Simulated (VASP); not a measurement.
Computed with PBE GGA, VASP's PBE PAW potentials (set 64) (plane waves; VASP).

VASP input:

File POSCAR:
```
Al3GaAs4
1.0
  5.7335565684   0.0000000000   0.0000000000
  0.0000000000   5.7335565684   0.0000000000
  0.0000000000   0.0000000000   5.7335565684
Ga As Al
1 4 3
Cart
  5.7335565684   0.0000000000   5.7335565684
  1.4370913632   1.4370913632   1.4370913632
  4.2964652052   4.2964652052   1.4370913632
  4.2964652052   1.4370913632   4.2964652052
  1.4370913632   4.2964652052   4.2964652052
  2.8667782842   2.8667782842   5.7335565684
  2.8667782842   0.0000000000   2.8667782842
  5.7335565684   2.8667782842   2.8667782842
```

INCAR:
```
! general
SYSTEM  = Al3GaAs4
PREC    = Accurate
ENCUT   = 400
LREAL   = .FALSE.
LASPH   = .TRUE.

! electronic loop
EDIFF   = 1E-6
NELM    = 100
ALGO    = Normal
LMAXMIX = 4

! smearing
ISMEAR  = 0
SIGMA   = 0.05

! functional
GGA     = PE

! ions
IBRION  = 2
NSW     = 60
ISIF    = 3
EDIFFG  = -0.02

! output
LWAVE   = .FALSE.
LCHARG  = .FALSE.
```

### KPOINTS
```
Automatic
0
Gamma
  4 4 4
```

POTCAR, in this order: Ga_d As Al (PBE.64 set). Program: vasp_std.

The resulting files:

### OSZICAR
```
       N       E                     dE             d eps       ncg     rms          rms(c)
DAV:   1     0.209671674299E+03    0.20967E+03   -0.15076E+04   552   0.131E+03
DAV:   2    -0.124480878095E+02   -0.22212E+03   -0.21609E+03   612   0.274E+02
DAV:   3    -0.364297304022E+02   -0.23982E+02   -0.23758E+02   654   0.912E+01
DAV:   4    -0.371948521632E+02   -0.76512E+00   -0.76356E+00   642   0.171E+01
DAV:   5    -0.372141839266E+02   -0.19332E-01   -0.19315E-01   776   0.262E+00    0.610E+00
DAV:   6    -0.365080587619E+02    0.70613E+00   -0.13581E+00   744   0.100E+01    0.357E+00
DAV:   7    -0.364060024598E+02    0.10206E+00   -0.69864E-01   638   0.336E+00    0.120E+00
DAV:   8    -0.364079830150E+02   -0.19806E-02   -0.59101E-02   626   0.235E+00    0.212E-01
DAV:   9    -0.364090690697E+02   -0.10861E-02   -0.55768E-03   758   0.100E+00    0.115E-01
DAV:  10    -0.364093488938E+02   -0.27982E-03   -0.53078E-04   604   0.149E-01    0.564E-02
DAV:  11    -0.364095747481E+02   -0.22585E-03   -0.36434E-04   564   0.111E-01    0.874E-03
DAV:  12    -0.364095753315E+02   -0.58341E-06   -0.11544E-05   698   0.256E-02    0.621E-03
DAV:  13    -0.364095769521E+02   -0.16206E-05   -0.57387E-06   578   0.141E-02    0.289E-03
DAV:  14    -0.364095773364E+02   -0.38435E-06   -0.29247E-07   362   0.498E-03
   1 F= -.36409577E+02 E0= -.36409577E+02  d E =-.364096E+02
       N       E                     dE             d eps       ncg     rms          rms(c)
DAV:   1    -0.364100830655E+02   -0.50611E-03   -0.10546E-02   716   0.974E-01    0.108E-01
DAV:   2    -0.364098257677E+02    0.25730E-03   -0.93657E-04   770   0.383E-01    0.521E-02
DAV:   3    -0.364097421583E+02    0.83609E-04   -0.16362E-04   726   0.126E-01    0.115E-02
DAV:   4    -0.364097353804E+02    0.67779E-05   -0.13130E-05   684   0.307E-02    0.567E-03
DAV:   5    -0.364097333709E+02    0.20095E-05   -0.11373E-06   342   0.942E-03    0.177E-03
DAV:   6    -0.364097332621E+02    0.10887E-06   -0.38080E-07   304   0.481E-03
   2 F= -.36409733E+02 E0= -.36409733E+02  d E =-.155926E-03
```

**OUTCAR**
```
------------------------ aborting loop because EDIFF is reached ----------------------------------------
  FORCE on cell =-STRESS in cart. coord.  units (eV):
  Direction    XX          YY          ZZ          XY          YZ          ZX
  --------------------------------------------------------------------------------------
  Total       -0.0292279     -0.0292279     -0.0292279      0.0000000     -0.0000000      0.0000000
  in kB       -0.2480974     -0.2480974     -0.2480974      0.0000000     -0.0000000      0.0000000
  external PRESSURE =      -0.2480974 kB  Pullay stress =       0.0000000 kB
  volume of cell :      188.75
      direct lattice vectors                 reciprocal lattice vectors
     5.736259849  0.000000000 -0.000000000     0.174329620  0.000000000  0.000000000
     0.000000000  5.736259849 -0.000000000    -0.000000000  0.174329620 -0.000000000
    -0.000000000  0.000000000  5.736259849     0.000000000  0.000000000  0.174329620
 POSITION                                       TOTAL-FORCE (eV/Angst)
 -----------------------------------------------------------------------------------
      5.73626      5.73626      5.73626        -0.000000     -0.000000      0.000000
      1.43861      1.43861      1.43861         0.008046      0.008046      0.008046
      4.29765      4.29765      1.43861        -0.008046     -0.008046      0.008046
      4.29765      1.43861      4.29765        -0.008046      0.008046     -0.008046
      1.43861      4.29765      4.29765         0.008046     -0.008046     -0.008046
      2.86813      2.86813      5.73626         0.000000      0.000000      0.000000
      2.86813      5.73626      2.86813        -0.000000      0.000000      0.000000
      5.73626      2.86813      2.86813        -0.000000      0.000000      0.000000
 -----------------------------------------------------------------------------------
    total drift:                                0.000000      0.000000     -0.000000
  FREE ENERGIE OF THE ION-ELECTRON SYSTEM (eV)
  ---------------------------------------------------
  free  energy   TOTEN  =       -36.4097332621 eV

  energy  without entropy=      -36.4097332621  energy(sigma->0) =      -36.40973326

 reached required accuracy - stopping structural energy minimisation
```
(Selected blocks of OUTCAR.)

File CONTCAR:
```
Al3GaAs4
   1.00000000000000
     5.7362598488615566    0.0000000000000000   -0.0000000000000000
     0.0000000000000000    5.7362598488615566   -0.0000000000000000
    -0.0000000000000000    0.0000000000000000    5.7362598488615566
  Ga              As              Al
     1     4     3
Direct
     1.0000000000000000    1.0000000000000000    1.0000000000000000
     0.2507920078212030    0.2507920078212030    0.2507920078212030
     0.7492079921787971    0.7492079921787971    0.2507920078212030
     0.7492079921787971    0.2507920078212030    0.7492079921787971
     0.2507920078212030    0.7492079921787971    0.7492079921787971
     0.5000000000000000    0.5000000000000000    1.0000000000000000
     0.5000000000000000    1.0000000000000000    0.5000000000000000
     1.0000000000000000    0.5000000000000000    0.5000000000000000
```
